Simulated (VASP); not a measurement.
# Si (P1) in VASP: a series of runs

The runs below take Si through single point, with PBE.

All numbers are computed with VASP 6.6.1; they aren't measurements. Logs are shortened: lines on timing, memory, paths and dates and some standing lists are left out, and cuts for length are marked.

**1. The cell of the first run**

The typed cell holds 16 atoms: a = 7.927 Å, b = 7.927 Å, c = 7.927 Å, α = 60.00°, β = 60.00°, γ = 60.00°.

**2. Single point, PBE**

Input file INCAR:

```
SYSTEM = Si
  ALGO = Normal
  EDIFF = 1E-7
  ENCUT = 520
  GGA = PE
  ISIF = 2
  ISMEAR = -1
  LASPH = .TRUE.
  LCHARG = .FALSE.
  LREAL = Auto
  LWAVE = .FALSE.
  NBANDS = 46
  NELM = 100
  PREC = Accurate
  SIGMA = 0.36
```

Input file KPOINTS:

```
k-points
0
G
  2 2 2
  0 0 0
```

Input file POSCAR:

```
Si
1.0
    0.0000000000      5.6052810000      5.6052810000
    5.6052810000      0.0000000000      5.6052810000
    5.6052810000      5.6052810000      0.0000000000
Si
16
Direct
    0.0231121330     -0.0106060695      0.0179741212
    0.0502829385      0.1737736253      0.1316526326
   -0.0744298100     -0.0188572170      0.6247858047
    0.1308676586      0.1246057067      0.5545573897
   -0.0156370394      0.5431395857     -0.0020427165
    0.2319152242      0.6438838659      0.0819851850
    0.0316130449      0.4722153983      0.5020444113
    0.1285038163      0.6300665390      0.6157586034
    0.4183019549      0.0739659617      0.0142187341
    0.6168111822      0.1175498606      0.1133930663
    0.4996359683      0.0187858557      0.5068256168
    0.5112321755      0.2029336263      0.6326355449
    0.5737446526      0.4704313664     -0.0604965210
    0.6690119550      0.6479603788      0.0767133708
    0.5225875384      0.5415161167      0.4317446351
    0.6960846388      0.6124670645      0.5927178316
```

Potentials or basis: VASP PAW PBE potentials, release 64 (Si).

Started as:

```sh
$ cat potpaw_PBE.64/Si/POTCAR > POTCAR
$ mpirun -np 1 vasp_std > vasp.out
```

OUTCAR:

```text
SYSTEM = Si
   EDIFF = 1E-7
   ENCUT = 520
   GGA = PE
   ISIF = 2
   ISMEAR = -1
   LASPH = .TRUE.
   LREAL = Auto
   NELM = 100
   PREC = Accurate

 ion  position               nearest neighbor table
   1  0.023  0.989  0.018-   2 2.20   6 2.33  10 2.65   4 3.04
   2  0.050  0.174  0.132-   1 2.20   9 2.39   5 2.43
   3  0.926  0.981  0.625-   4 2.14   8 2.44  12 2.83
   4  0.131  0.125  0.555-   3 2.14   7 2.32  11 2.48   1 3.04
   5  0.984  0.543  0.998-  14 2.05   2 2.43   8 2.49   6 2.89
   6  0.232  0.644  0.082-  13 2.30   1 2.33   7 2.79   5 2.89
   7  0.032  0.472  0.502-  16 2.18   4 2.32   8 2.40   6 2.79
   8  0.129  0.630  0.616-   7 2.40   3 2.44   5 2.49  15 2.58
   9  0.418  0.074  0.014-  10 2.29   2 2.39  12 2.48  14 2.86
  10  0.617  0.118  0.113-   9 2.29  13 2.35  11 2.57   1 2.65
  11  0.500  0.019  0.507-  12 2.19   4 2.48  10 2.57  16 2.67
  12  0.511  0.203  0.633-  11 2.19  15 2.36   9 2.48   3 2.83
  13  0.574  0.470  0.940-  16 2.26   6 2.30  10 2.35  14 2.67
  14  0.669  0.648  0.077-   5 2.05  15 2.31  13 2.67   9 2.86
  15  0.523  0.542  0.432-  14 2.31  12 2.36   8 2.58  16 2.66
  16  0.696  0.612  0.593-   7 2.18  13 2.26  15 2.66  11 2.67

  LATTYP: Found a face centered cubic cell.
 ALAT       =    11.2105620000

  Lattice vectors:

 A1 = (   0.0000000000,   5.6052810000,   5.6052810000)
 A2 = (   5.6052810000,   0.0000000000,   5.6052810000)
 A3 = (   5.6052810000,   5.6052810000,   0.0000000000)

Analysis of symmetry for initial positions (statically):
=====================================================================
 Subroutine PRICEL returns:
 Original cell was already a primitive cell.

 Routine SETGRP: Setting up the symmetry group for a
 face centered cubic supercell.

 Subroutine GETGRP returns: Found  1 space group operations
 (whereof  1 operations were pure point group operations)
 out of a pool of 48 trial point group operations.

The static configuration has the point symmetry C_1 .

Analysis of symmetry for dynamics (positions and initial velocities):
=====================================================================
 Subroutine PRICEL returns:
 Original cell was already a primitive cell.

 Routine SETGRP: Setting up the symmetry group for a
 face centered cubic supercell.

 Subroutine GETGRP returns: Found  1 space group operations
 (whereof  1 operations were pure point group operations)
 out of a pool of 48 trial point group operations.

The dynamic configuration has the point symmetry C_1 .

 Subroutine INISYM returns: Found  1 space group operations
 (whereof  1 operations are pure point group operations),
 and found     1 'primitive' translations

----------------------------------------------------------------------------------------

                                     Primitive cell

  volume of cell :     352.2266

  direct lattice vectors                    reciprocal lattice vectors
     0.000000000  5.605281000  5.605281000    -0.089201594  0.089201594  0.089201594
     5.605281000  0.000000000  5.605281000     0.089201594 -0.089201594  0.089201594
     5.605281000  5.605281000  0.000000000     0.089201594  0.089201594 -0.089201594

  length of vectors
     7.927064411  7.927064411  7.927064411     0.154501693  0.154501693  0.154501693

  position of ions in fractional coordinates (direct lattice)
     0.023112133  0.989393931  0.017974121
     0.050282938  0.173773625  0.131652633
     0.925570190  0.981142783  0.624785805
     0.130867659  0.124605707  0.554557390
     0.984362961  0.543139586  0.997957283
     0.231915224  0.643883866  0.081985185
[... 8 lines left out ...]
     0.522587538  0.541516117  0.431744635
     0.696084639  0.612467065  0.592717832

  ion indices of the primitive-cell ions
   primitive index   ion index
                 1           1
                 2           2
                 3           3
                 4           4
                 5           5
                 6           6
[... 8 lines left out ...]
                15          15
                16          16

----------------------------------------------------------------------------------------

 KPOINTS: k-points

Automatic generation of k-mesh.
 Grid dimensions read from file:
 generate k-points for:    2    2    2

 Generating k-lattice:

  Cartesian coordinates                     Fractional coordinates (reciprocal lattice)
    -0.044600797  0.044600797  0.044600797     0.500000000  0.000000000  0.000000000
     0.044600797 -0.044600797  0.044600797     0.000000000  0.500000000  0.000000000
     0.044600797  0.044600797 -0.044600797     0.000000000  0.000000000  0.500000000

  Length of vectors
     0.077250846  0.077250846  0.077250846

  Shift w.r.t. Gamma in fractional coordinates (k-lattice)
     0.000000000  0.000000000  0.000000000

 Subroutine IBZKPT returns following result:
 ===========================================

 Found      8 irreducible k-points:

 Following reciprocal coordinates:
            Coordinates               Weight
  0.000000  0.000000  0.000000      1.000000
  0.500000  0.000000  0.000000      1.000000
  0.000000  0.500000  0.000000      1.000000
  0.000000  0.000000  0.500000      1.000000
  0.500000  0.500000  0.500000      1.000000
  0.500000  0.500000  0.000000      1.000000
  0.000000  0.500000  0.500000      1.000000
  0.500000  0.000000  0.500000      1.000000
   k-points           NKPTS =      8   k-points in BZ     NKDIM =      8   number of bands    NBANDS=     46
   number of dos      NEDOS =    301   number of ions     NIONS =     16
   total plane-waves  NPLWV = 216000
   dimension x,y,z NGX =    60 NGY =   60 NGZ =   60
   dimension x,y,z NGXF=   120 NGYF=  120 NGZF=  120
   ions per type =              16
   NGX,Y,Z   is equivalent  to a cutoff of  12.58, 12.58, 12.58 a.u.
   NGXF,Y,Z  is equivalent  to a cutoff of  25.17, 25.17, 25.17 a.u.
 SYSTEM =  Si
   PREC   = accura    normal or accurate (medium, high low for compatibility)
   ISTART =      0    job   : 0-new  1-cont  2-samecut
   ICHARG =      2    charge: 1-file 2-atom 10-const
   ISPIN  =      1    spin polarized calculation?
   LNONCOLLINEAR =      F non collinear calculations
   LSORBIT =      F    spin-orbit coupling
   LASPH  =      T    aspherical Exc in radial PAW
   ENCUT  =  520.0 eV  38.22 Ry    6.18 a.u.  14.74 14.74 14.74*2*pi/ulx,y,z
   NELM   =    100;   NELMIN=  2; NELMDL= -5     # of ELM steps
   EDIFF  = 0.1E-06   stopping-criterion for ELM
   LREAL  =      T    real-space projection
   EDIFFG = 0.1E-05   stopping-criterion for IOM
   NSW    =      0    number of steps for IOM
   IBRION =     -1    ionic relax: 0-MD 1-quasi-New 2-CG
   NFREE  =      0    steps in history (QN), initial steepest desc. (CG)
   ISIF   =      2    stress and relaxation
   ISYM   =      2    0-nonsym 1-usesym 2-fastsym
   POTIM  = 0.5000    time-step for ionic-motion
   TEBEG  =    0.0;   TEEND  =   0.0 temperature during run
   PSTRESS=    0.0 pullay stress
   NELECT =      64.0000    total number of electrons
   NUPDOWN=      -1.0000    fix difference up-down
   EMIN   =  10.00;   EMAX   =-10.00  energy-range for DOS
   EFERMI =   0.00;   METHOD = LEGACY
   ISMEAR =    -1;   SIGMA  =   0.36  broadening in eV -4-tet -1-fermi 0-gaus
   EFERMI_NEDOS =   21; number of points for ismear=-14 and -15
   IALGO  =     38    algorithm
   IMIX   =      4    mixing-type and parameters
     AMIX     =   0.40;   BMIX     =  1.00
     AMIX_MAG =   1.60;   BMIX_MAG =  1.00
  volume/ion in A,a.u.               =      22.01       148.56
  Fermi-wavevector in a.u.,A,eV,Ry     =   0.927244  1.752237 11.698040  0.859782
  Thomas-Fermi vector in A             =   2.053293
   LORBIT       =      0    0 simple, 1 ext, 2 COOP (PROOUT), +10 PAW based schemes
   GGA     = PE    functional components
   LHFCALC =     F    Hartree Fock is set to
   AEXX    =    0.0000 exact exchange contribution
   IVDW    =     0    specifies the selected vdW correction
   LEPSILON=     F    determine dielectric tensor
   LRPA    =     F    only Hartree local field effects (RPA)
 non-spin polarized calculation
  energy-cutoff  :      520.00
  volume of cell :      352.23
 maximum number of plane-waves:      9528
 NGX is ok and might be reduce to    60
   NGX = 29   NGY = 29   NGZ = 29

 number of electron      63.9999999 magnetization

 Free energy of the ion-electron system (eV)
  ---------------------------------------------------
  ext. energy  EPLUGINS =         0.00000000
  ---------------------------------------------------
  free energy    TOTEN  =       -78.36226720 eV

  energy without entropy =      -75.68521566  energy(sigma->0) =      -77.02374143

 E-fermi :   5.0909     XC(G=0):  -9.1293

 val. band max:        5.0183733969   @ k =   0.0000   0.0000   0.0000
 cond. band min:       5.1821457154   @ k =   0.0000   0.0000   0.0000
 fundamental gap:      0.1637723185
 Fermi energy:         5.0908748735

 k-point     1 :       0.0000    0.0000    0.0000
  band No.  band energies     occupation
      1      -6.5990      2.00000
      2      -4.8150      2.00000
      3      -4.5965      2.00000
      4      -4.5486      2.00000
      5      -4.3040      2.00000
      6      -3.4713      2.00000
[... 36 lines left out ...]
     43       6.7412      0.02022
     44       6.9470      0.01146

 k-point     2 :       0.5000    0.0000    0.0000
  band No.  band energies     occupation
      1      -5.9428      2.00000
      2      -5.8081      2.00000
      3      -4.7461      2.00000
      4      -4.3836      2.00000
      5      -4.2697      2.00000
      6      -4.0156      2.00000
[... 36 lines left out ...]
     43       7.9727      0.00067
     44       8.1477      0.00041

 k-point     3 :       0.0000    0.5000    0.0000
  band No.  band energies     occupation
      1      -6.0589      2.00000
      2      -5.6753      2.00000
      3      -4.8119      2.00000
      4      -4.4461      2.00000
      5      -4.2822      2.00000
      6      -4.0267      2.00000
[... 36 lines left out ...]
     43       7.8570      0.00092
     44       8.2450      0.00031

 k-point     4 :       0.0000    0.0000    0.5000
  band No.  band energies     occupation
      1      -6.0346      2.00000
      2      -5.7892      2.00000
      3      -4.6383      2.00000
      4      -4.5155      2.00000
      5      -4.0412      2.00000
      6      -3.9185      2.00000
[... 36 lines left out ...]
     43       7.8960      0.00083
     44       8.1060      0.00046

 k-point     5 :       0.5000    0.5000    0.5000
  band No.  band energies     occupation
      1      -5.9787      2.00000
      2      -5.8101      2.00000
      3      -4.6163      2.00000
      4      -4.4289      2.00000
      5      -4.2244      2.00000
      6      -4.1723      2.00000
[... 36 lines left out ...]
     43       7.9644      0.00068
     44       8.3915      0.00021

 k-point     6 :       0.5000    0.5000    0.0000
  band No.  band energies     occupation
      1      -5.7875      2.00000
      2      -5.5148      2.00000
      3      -5.1118      2.00000
      4      -4.8790      2.00000
      5      -4.6589      2.00000
      6      -4.2489      2.00000
[... 36 lines left out ...]
     43       8.4065      0.00020
     44       8.5877      0.00012

 k-point     7 :       0.0000    0.5000    0.5000
  band No.  band energies     occupation
      1      -5.7027      2.00000
      2      -5.6368      2.00000
      3      -4.9408      2.00000
      4      -4.9037      2.00000
      5      -4.6838      2.00000
      6      -4.4949      2.00000
[... 36 lines left out ...]
     43       8.3624      0.00023
     44       8.4027      0.00020

 k-point     8 :       0.5000    0.0000    0.5000
  band No.  band energies     occupation
      1      -5.8422      2.00000
      2      -5.5518      2.00000
      3      -4.9175      2.00000
      4      -4.7357      2.00000
      5      -4.6157      2.00000
      6      -4.5735      2.00000
[... 36 lines left out ...]
     43       8.4961      0.00016
     44       8.6652      0.00010
 [bands above 44 left out]

------------------------ aborting loop because EDIFF is reached ----------------------------------------

  FORCE on cell =-STRESS in cart. coord.  units (eV):
  Direction    XX          YY          ZZ          XY          YZ          ZX
  --------------------------------------------------------------------------------------
  -------------------------------------------------------------------------------------
  Total       -4.3063909     -6.0843487     -0.4856430     -2.8764857      5.6858677      0.1185139
  in kB      -19.5885310    -27.6759485     -2.2090501    -13.0843042     25.8633733      0.5390856
  external PRESSURE =     -16.4911765 kB  Pullay stress =       0.0000000 kB

 VOLUME and BASIS-vectors are now :
 -----------------------------------------------------------------------------
  energy-cutoff  :      520.00
  volume of cell :      352.23
      direct lattice vectors                 reciprocal lattice vectors
     0.000000000  5.605281000  5.605281000    -0.089201594  0.089201594  0.089201594
     5.605281000  0.000000000  5.605281000     0.089201594 -0.089201594  0.089201594
     5.605281000  5.605281000  0.000000000     0.089201594  0.089201594 -0.089201594

 POSITION                                       TOTAL-FORCE (eV/Angst)
 -----------------------------------------------------------------------------------
      5.64658      0.23030      5.67538        -1.010853     -1.982769     -0.917104
      1.71200      1.01980      1.25590         1.436005      1.403637      1.013882
      9.00168      8.69018     10.68766        -0.890546     -1.916577     -2.177119
      3.80690      3.84200      1.43200         0.745860      2.138055      2.157988
      8.63828     11.11146      8.56208        -2.687091      3.240327      3.292581
      4.06870      1.75950      4.90910         0.727804     -0.638892     -2.371251
[... 8 lines left out ...]
      5.45540      5.34930      5.96460         1.491844      0.778046     -0.551134
      6.75540      7.22410      7.33480         0.897459     -3.300762     -0.700076
 -----------------------------------------------------------------------------------
    total drift:                               -0.005454     -0.005051      0.005081

  FREE ENERGIE OF THE ION-ELECTRON SYSTEM (eV)
  ---------------------------------------------------
  free  energy   TOTEN  =       -78.3622672005 eV

  energy  without entropy=      -75.6852156557  energy(sigma->0) =      -77.02374143
```

It took 2.1 min on 1 thread of Intel Xeon Platinum 8488C (Sapphire Rapids), shared host; peak memory 0.47 GiB.

What came out:

* Free energy: -78.3623 eV
* Pressure: -1.6 GPa
* Largest force: 5.344 eV/Å
* Band gap on the k mesh: zero (band 32 reaches 5.28 eV, above the bottom of band 33 at 5.00 eV)

Forces on the atoms (eV/Å):
```
Si  -1.011 -1.983 -0.917
Si   1.436  1.404  1.014
Si  -0.891 -1.917 -2.177
Si   0.746  2.138  2.158
Si  -2.687  3.240  3.293
Si   0.728 -0.639 -2.371
Si  -1.278  0.449  2.189
Si   0.099  0.615  0.389
Si  -1.552 -0.242 -0.487
Si   0.373  1.707  0.695
Si  -2.614 -1.203 -1.373
Si   0.992  1.971  1.123
Si   1.136  1.116  0.308
Si   2.132 -4.133 -2.592
Si   1.492  0.778 -0.551
Si   0.897 -3.301 -0.700
```

Stress tensor (GPa, compression positive):
```
-1.96 -1.31  0.05
-1.31 -2.77  2.59
 0.05  2.59 -0.22
```

Levels at points of the mesh, in eV from the Fermi level:
```csv
k point,band 28,band 29,band 30,band 31,band 32,band 33,band 34,band 35,band 36,band 37
"(0.00, 0.00, 0.00)",-1.04,-0.94,-0.29,-0.10,-0.07,0.09,0.31,0.36,0.66,0.72
"(0.50, 0.00, 0.00)",-1.48,-1.28,-0.80,-0.51,0.18,0.55,0.78,1.02,1.17,1.19
"(0.00, 0.50, 0.00)",-1.46,-1.34,-0.92,-0.26,0.10,0.29,0.55,0.58,0.80,1.07
"(0.00, 0.00, 0.50)",-1.78,-1.33,-0.92,-0.72,-0.45,-0.09,0.57,0.74,0.84,0.98
"(0.50, 0.50, 0.50)",-1.66,-1.10,-0.66,-0.42,-0.28,0.26,0.44,0.95,0.97,1.22
"(0.50, 0.50, 0.00)",-1.47,-1.22,-1.08,-0.70,-0.18,0.34,0.72,1.23,1.26,1.48
"(0.00, 0.50, 0.50)",-1.66,-1.13,-0.93,-0.84,-0.61,0.38,0.74,1.15,1.49,1.62
"(0.50, 0.00, 0.50)",-1.64,-1.35,-1.16,-0.97,-0.69,0.54,0.85,1.22,1.47,1.62
```

Caveat: the k points lie up to 0.49 Å⁻¹ apart; forces of over 1 eV/Å act on the atoms, so gaps and moduli don't describe the material at rest.

(Part 1 of 2 ends here.)
